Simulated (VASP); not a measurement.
Input for VASP

POSCAR:
```
CsBr
8.7729120
  0.4999999862   0.0000000000   0.0000000000
  0.0000000000   0.4924999864   0.0000000000
  0.0000000000   0.0000000000   0.4924999864
Cs Br
1 1
direct
  0.0000000000   0.0000000000   0.0000000000
  0.5000000000   0.5000000000   0.5000000000
```

KPOINTS:
```
Automatic mesh
0
Gamma
6 6 6
0 0 0
```

INCAR:
```
ALGO = Normal
EDIFF = 1E-7
ENCUT = 480
GGA = PE
ISIF = 2
ISMEAR = 0
LASPH = .TRUE.
LCHARG = .FALSE.
LMAXMIX = 4
LREAL = .FALSE.
LWAVE = .FALSE.
NELM = 100
PREC = Accurate
SIGMA = 0.05
SYSTEM = CsBr
```

POTCAR, in this order: Cs_sv Br (PBE.64 set). Program: vasp_std.

Task: Translate this PBE calculation to the unnamed code.

Result: One equivalent input (not run):
Unnamed-code input:
```yaml
crystal:
  lattice:
    - [4.3864559, 0.0000000, 0.0000000]
    - [0.0000000, 4.3206590, 0.0000000]
    - [0.0000000, 0.0000000, 4.3206590]
  atoms:
    - { symbol: Cs, position: [0.0000000, 0.0000000, 0.0000000] }
    - { symbol: Br, position: [0.5000000, 0.5000000, 0.5000000] }
kpoints:
  mp_grid: { grid: [6, 6, 6] }
hamiltonian:
  xc: pbe
  pseudopotentials: { kind: paw }
scf:
  occupations: { method: gaussian, width: 0.05 }
  max_iter: 100
output: { forces: true, stress: true, eigenvalues: true }
```
The two are equivalent in intent, not identical: each code has its own PAW files, so the cut-off isn't converted (ENCUT is set for VASP's; basis.ecutwfc is left out, and the unnamed code then takes the one that its files recommend); the unnamed code stops its SCF on the density residual and VASP on the energy change (EDIFF).

The compound is CsBr in the CsCl type structure. This cell was strained or had an atom moved on purpose.
